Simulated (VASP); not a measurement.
OSZICAR of a VASP run on Cu16S:

OSZICAR:
```
       N       E                     dE             d eps       ncg     rms          rms(c)
DAV:   1    -0.612140336005E+02   -0.61214E+02   -0.85330E-04  3474   0.725E-01    0.631E-02
DAV:   2    -0.612160131981E+02   -0.19796E-02   -0.21270E-02  3300   0.308E+00    0.221E-01
DAV:   3    -0.612139111840E+02    0.21020E-02   -0.15382E-02  3348   0.252E+00    0.310E-02
DAV:   4    -0.612138968162E+02    0.14368E-04   -0.82016E-05  3892   0.272E-01    0.514E-03
DAV:   5    -0.612138990285E+02   -0.22123E-05   -0.24416E-05  3956   0.465E-02    0.447E-03
DAV:   6    -0.612138990405E+02   -0.12013E-07   -0.42751E-06  2580   0.344E-02
   1 F= -.61213899E+02 E0= -.61213648E+02  d E =-.753590E-03
```

**Question.** Which electronic solver shows in the log?

**Answer.** It is blocked Davidson (ALGO = Normal, or the opening steps of other solvers). The INCAR had ALGO = Normal.

**Question.** Can the final energy be trusted as converged?

**Answer.** The calculation finished and met its thresholds. It stopped with EDIFF = 1E-6, NELM = 100 (PBE GGA, plane waves, VASP's PBE PAW potentials (set 64)). This is a single-point run, so the energy is converged electronically for this fixed geometry only. The atoms are not fully relaxed: the largest force is 0.15 eV/Å.

The cell is a thin slab with vacuum, built from Cu (fcc): (111) face, S adsorbed.
